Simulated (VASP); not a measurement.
GaF:

```
Ga F
1.0
     0.00000    2.57696    2.57696
     2.57696    0.00000    2.57696
     2.57696    2.57696    0.00000
Ga F
1 1
Direct
  0.25000 0.25000 0.25000
  0.00000 0.00000 0.00000
```

The cell was built by a generator and needn't be a form met in nature.

| Property | Result |
| --- | --- |
| Program | VASP 6.6.1 |
| Task | relaxation of cell and atoms |
| Functional | B3LYP |
| Potentials or basis | VASP PAW PBE potentials, release 64 (Ga_d, F) |
| Cutoff | 600 eV |
| k mesh | 5 × 5 × 5 |
| Occupations | fermi-dirac, width 0.05 eV |
| Spin | no spin polarisation |

At the start: pressure 16.8 GPa; volume 17.11 Å³/atom.

Problem. How do energy, volume and symmetry change on relaxing?

Solution. Over 4 steps the energy falls by 261.8 meV/atom and the volume is 23.54 Å³/atom (+37.5 %); space group F-43m (No. 216, to 0.05 Å).

Step by step:
| step | energy change (eV) | largest force (eV/Å) | pressure (GPa) | volume (Å³) |
| --- | --- | --- | --- | --- |
| 1 | 0.0000 | 0.0000 | 16.82 | 34.23 |
| 2 | -0.5019 | 0.0000 | 2.31 | 43.92 |
| 3 | -0.5165 | 0.0000 | -1.20 | 48.98 |
| 4 | -0.5237 | 0.0000 | -0.02 | 47.08 |

Final structure:
```
CELL_PARAMETERS angstrom
0.00000 2.86590 2.86590
2.86590 0.00000 2.86590
2.86590 2.86590 0.00000
ATOMIC_POSITIONS crystal
Ga 0.25000 0.25000 0.25000
F 0.00000 0.00000 0.00000
```

Caveat: the k mesh is coarse (spacing up to 0.42 Å⁻¹), so the values aren't converged, least of all with exact exchange; the volume moved by over 15 % at a fixed basis, so the end points are rough; the PAW data sets were made with another functional, which shifts forces and pressure a little.

Cost: the B3LYP cell relaxation behind this (2 atoms in its input) took 30 min of wall time on one MPI rank of Intel Xeon Platinum 8488C (Sapphire Rapids). The command was `mpirun -np 1 vasp_std > vasp.out`. The host was shared with other jobs.
